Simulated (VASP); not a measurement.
# MgS (I-4m2) in VASP: single point with PBE

Aim: the single point of MgS with PBE.

All numbers are computed with VASP 6.6.1; they aren't measurements. Logs are shortened: lines on timing, memory, paths and dates and some standing lists are left out, and cuts for length are marked.

## (1) The structure

The structure is tetragonal, space group I-4m2 (No. 119). Conventional cell: a = 4.200 Å, b = 4.200 Å, c = 5.328 Å, α = 90.00°, β = 90.00°, γ = 90.00°. Around Mg (site symmetry -4m2) lie 4 S at 2.49 Å. Around S (site symmetry -4m2) lie 4 Mg at 2.49 Å.

The cell was built by a generator and needn't be a form met in nature.

## (2) Single point, PBE

Input file INCAR:

```
SYSTEM = MgS
ALGO = Normal ; EDIFF = 1E-6
ENCUT = 520 ; GGA = PE
ISIF = 2 ; ISMEAR = 0
LASPH = .True. ; LCHARG = .True.
LELF = .True. ; LREAL = .False.
LVHAR = .True. ; LWAVE = .False.
NBANDS = 16 ; NELM = 100
PREC = Accurate ; SIGMA = 0.01
```

Input file KPOINTS:

```
k-points
0
Gamma
  6 6 6
  0 0 0
```

Input file POSCAR:

```
MgS
1.0
    4.2000000000      0.0000000000      0.0000000000
    0.0000000000      4.2000000000      0.0000000000
    0.0000000000      0.0000000000      5.3280934122
Mg S
2 2
Direct
    0.0000000000      0.0000000000      0.0000000000
    0.5000000000      0.5000000000      0.5000000000
    0.5000000000      0.0000000000      0.2500000000
    0.0000000000      0.5000000000      0.7500000000
```

Potentials or basis: VASP PAW PBE potentials, release 64 (Mg, S).

Run with:

```sh
cat potpaw_PBE.64/Mg/POTCAR potpaw_PBE.64/S/POTCAR > POTCAR
mpirun -np 1 vasp_std > vasp.out
```

OUTCAR:

```text
SYSTEM = MgS
   EDIFF = 1E-6
   ENCUT = 520
   GGA = PE
   ISIF = 2
   ISMEAR = 0
   LASPH = .True.
   LREAL = .False.
   NELM = 100
   PREC = Accurate

 ion  position               nearest neighbor table
   1  0.000  0.000  0.000-   3 2.49   4 2.49   4 2.49   3 2.49
   2  0.500  0.500  0.500-   3 2.49   4 2.49   3 2.49   4 2.49
   3  0.500  0.000  0.250-   1 2.49   2 2.49   2 2.49   1 2.49
   4  0.000  0.500  0.750-   1 2.49   2 2.49   1 2.49   2 2.49

  LATTYP: Found a simple tetragonal cell.
 ALAT       =     4.2000000000
 C/A-ratio  =     1.2685936696

  Lattice vectors:

 A1 = (   4.2000000000,   0.0000000000,   0.0000000000)
 A2 = (   0.0000000000,   4.2000000000,   0.0000000000)
 A3 = (   0.0000000000,   0.0000000000,   5.3280934122)

Analysis of symmetry for initial positions (statically):
=====================================================================
 Subroutine PRICEL returns following result:

  LATTYP: Found a body centered tetragonal cell.
 ALAT       =     4.2000000000
 C/A-ratio  =     1.2685936696

  Lattice vectors:

 A1 = (  -2.1000000000,  -2.1000000000,  -2.6640467061)
 A2 = (   2.1000000000,   2.1000000000,  -2.6640467061)
 A3 = (   2.1000000000,  -2.1000000000,   2.6640467061)

   2 primitive cells build up your supercell.

 Routine SETGRP: Setting up the symmetry group for a
 simple tetragonal supercell.

 Subroutine GETGRP returns: Found  8 space group operations
 (whereof  8 operations were pure point group operations)
 out of a pool of 16 trial point group operations.

The static configuration has the point symmetry D_2d.

Analysis of symmetry for dynamics (positions and initial velocities):
=====================================================================
 Subroutine PRICEL returns following result:

  LATTYP: Found a body centered tetragonal cell.
 ALAT       =     4.2000000000
 C/A-ratio  =     1.2685936696

  Lattice vectors:

 A1 = (  -2.1000000000,  -2.1000000000,  -2.6640467061)
 A2 = (   2.1000000000,   2.1000000000,  -2.6640467061)
 A3 = (   2.1000000000,  -2.1000000000,   2.6640467061)

   2 primitive cells build up your supercell.

 Routine SETGRP: Setting up the symmetry group for a
 simple tetragonal supercell.

 Subroutine GETGRP returns: Found  8 space group operations
 (whereof  8 operations were pure point group operations)
[... 97 lines left out ...]
   LNONCOLLINEAR =      F non collinear calculations
   LSORBIT =      F    spin-orbit coupling
   LASPH  =      T    aspherical Exc in radial PAW
   ENCUT  =  520.0 eV  38.22 Ry    6.18 a.u.   7.81  7.81  9.91*2*pi/ulx,y,z
   NELM   =    100;   NELMIN=  2; NELMDL= -5     # of ELM steps
   EDIFF  = 0.1E-05   stopping-criterion for ELM
   LREAL  =      F    real-space projection
   EDIFFG = 0.1E-04   stopping-criterion for IOM
   NSW    =      0    number of steps for IOM
   IBRION =     -1    ionic relax: 0-MD 1-quasi-New 2-CG
   NFREE  =      0    steps in history (QN), initial steepest desc. (CG)
   ISIF   =      2    stress and relaxation
   ISYM   =      2    0-nonsym 1-usesym 2-fastsym
   POTIM  = 0.5000    time-step for ionic-motion
   TEBEG  =    0.0;   TEEND  =   0.0 temperature during run
   PSTRESS=    0.0 pullay stress
   NELECT =      16.0000    total number of electrons
   NUPDOWN=      -1.0000    fix difference up-down
   EMIN   =  10.00;   EMAX   =-10.00  energy-range for DOS
   EFERMI =   0.00;   METHOD = LEGACY
   ISMEAR =     0;   SIGMA  =   0.01  broadening in eV -4-tet -1-fermi 0-gaus
   EFERMI_NEDOS =   21; number of points for ismear=-14 and -15
   IALGO  =     38    algorithm
   IMIX   =      4    mixing-type and parameters
     AMIX     =   0.40;   BMIX     =  1.00
     AMIX_MAG =   1.60;   BMIX_MAG =  1.00
  volume/ion in A,a.u.               =      23.50       158.56
  Fermi-wavevector in a.u.,A,eV,Ry     =   0.907315  1.714576 11.200591  0.823220
  Thomas-Fermi vector in A             =   2.031107
   LORBIT       =      0    0 simple, 1 ext, 2 COOP (PROOUT), +10 PAW based schemes
   GGA     = PE    functional components
   LHFCALC =     F    Hartree Fock is set to
   AEXX    =    0.0000 exact exchange contribution
   IVDW    =     0    specifies the selected vdW correction
   LEPSILON=     F    determine dielectric tensor
   LRPA    =     F    only Hartree local field effects (RPA)
 non-spin polarized calculation
 Gauss-broadening in eV      SIGMA  =   0.01
  energy-cutoff  :      520.00
  volume of cell :       93.99
 maximum number of plane-waves:      2548
 NGX is ok and might be reduce to    32
   NGX = 15   NGY = 15   NGZ = 19

 number of electron      16.0000006 magnetization

 Free energy of the ion-electron system (eV)
  ---------------------------------------------------
  ext. energy  EPLUGINS =         0.00000000
  ---------------------------------------------------
  free energy    TOTEN  =       -16.89751879 eV

  energy without entropy =      -16.89751879  energy(sigma->0) =      -16.89751879

 E-fermi :   1.0647     XC(G=0):  -8.2658

 val. band max:        1.0222981738   @ k =   0.0000   0.0000   0.0000
 cond. band min:       4.1072648473   @ k =   0.0000   0.0000   0.0000
 fundamental gap:      3.0849666735
 Fermi energy:         1.0646735229

 k-point     1 :       0.0000    0.0000    0.0000
  band No.  band energies     occupation
      1     -10.2878      2.00000
      2      -9.3548      2.00000
      3      -1.5080      2.00000
      4      -0.4339      2.00000
      5      -0.4339      2.00000
      6       0.7996      2.00000
[... 433 lines left out ...]
      3      -2.0036      2.00000
      4      -2.0036      2.00000
      5       0.3093      2.00000
      6       0.3093      2.00000
[... 8 lines left out ...]
     15       9.9036      0.00000
     16       9.9036      0.00000

 [... further k-points ...]
[... 5 lines left out ...]
  --------------------------------------------------------------------------------------
  -------------------------------------------------------------------------------------
  Total       -1.1375673     -1.1375673     -0.0739911      0.0000000      0.0000000      0.0000000
  in kB      -19.3917618    -19.3917618     -1.2613034      0.0000000      0.0000000      0.0000000
  external PRESSURE =     -13.3482757 kB  Pullay stress =       0.0000000 kB

 VOLUME and BASIS-vectors are now :
 -----------------------------------------------------------------------------
  energy-cutoff  :      520.00
  volume of cell :       93.99
      direct lattice vectors                 reciprocal lattice vectors
     4.200000000  0.000000000  0.000000000     0.238095238  0.000000000  0.000000000
     0.000000000  4.200000000  0.000000000     0.000000000  0.238095238  0.000000000
     0.000000000  0.000000000  5.328093412     0.000000000  0.000000000  0.187684397

 POSITION                                       TOTAL-FORCE (eV/Angst)
 -----------------------------------------------------------------------------------
      0.00000      0.00000      0.00000         0.000000     -0.000000     -0.000000
      2.10000      2.10000      2.66405        -0.000000      0.000000      0.000000
      2.10000      0.00000      1.33202        -0.000000      0.000000     -0.000000
      0.00000      2.10000      3.99607        -0.000000      0.000000     -0.000000
 -----------------------------------------------------------------------------------
    total drift:                                0.000000      0.000000      0.000000

  FREE ENERGIE OF THE ION-ELECTRON SYSTEM (eV)
  ---------------------------------------------------
  free  energy   TOTEN  =       -16.8975187925 eV

  energy  without entropy=      -16.8975187925  energy(sigma->0) =      -16.89751879
```

OSZICAR:

```text
N       E                     dE             d eps       ncg     rms          rms(c)
DAV:   1     0.616392324424E+02    0.61639E+02   -0.59897E+03  1280   0.796E+02
DAV:   2    -0.119546827771E+02   -0.73594E+02   -0.67224E+02  1856   0.136E+02
DAV:   3    -0.178827162109E+02   -0.59280E+01   -0.59036E+01  1696   0.415E+01
DAV:   4    -0.179538267726E+02   -0.71111E-01   -0.71101E-01  1576   0.563E+00
DAV:   5    -0.179551300662E+02   -0.13033E-02   -0.13033E-02  1688   0.768E-01    0.560E+00
DAV:   6    -0.169496476527E+02    0.10055E+01   -0.15782E+00  1360   0.572E+00    0.429E+00
DAV:   7    -0.168826175420E+02    0.67030E-01   -0.37084E-01  1520   0.281E+00    0.319E+00
DAV:   8    -0.168994336664E+02   -0.16816E-01   -0.38763E-02  1376   0.135E+00    0.196E+00
DAV:   9    -0.168970506630E+02    0.23830E-02   -0.36889E-03  1496   0.412E-01    0.546E-01
DAV:  10    -0.168974962410E+02   -0.44558E-03   -0.19320E-03  1496   0.198E-01    0.109E-01
DAV:  11    -0.168975134544E+02   -0.17213E-04   -0.14175E-04  1520   0.627E-02    0.702E-02
DAV:  12    -0.168975180550E+02   -0.46006E-05   -0.22328E-05  1456   0.247E-02    0.872E-03
DAV:  13    -0.168975187925E+02   -0.73750E-06   -0.59968E-07  1368   0.438E-03
   1 F= -.16897519E+02 E0= -.16897519E+02  d E =-.415408E-12
```

stdout:

```text
POSCAR found type information on POSCAR MgS
 POSCAR found :  2 types and       4 ions
 scaLAPACK will be used
 LDA part: xc-table for (Slater+PW92), standard interpolation
 POSCAR, INCAR and KPOINTS ok, starting setup
 FFT: planning ... GRIDC
 FFT: planning ... GRID_SOFT
 FFT: planning ... GRID
 WAVECAR not read
 entering main loop
```

Run time: 22 s. Hardware: 1 thread of Intel Xeon Platinum 8488C (Sapphire Rapids), shared host; peak memory 0.21 GiB.

What came out:

```
Free energy            : -16.8975 eV
Pressure               : -1.3 GPa
Band gap on the k mesh : 3.09 eV
```

PBE gaps usually lie below the measured ones, often by a third to a half.
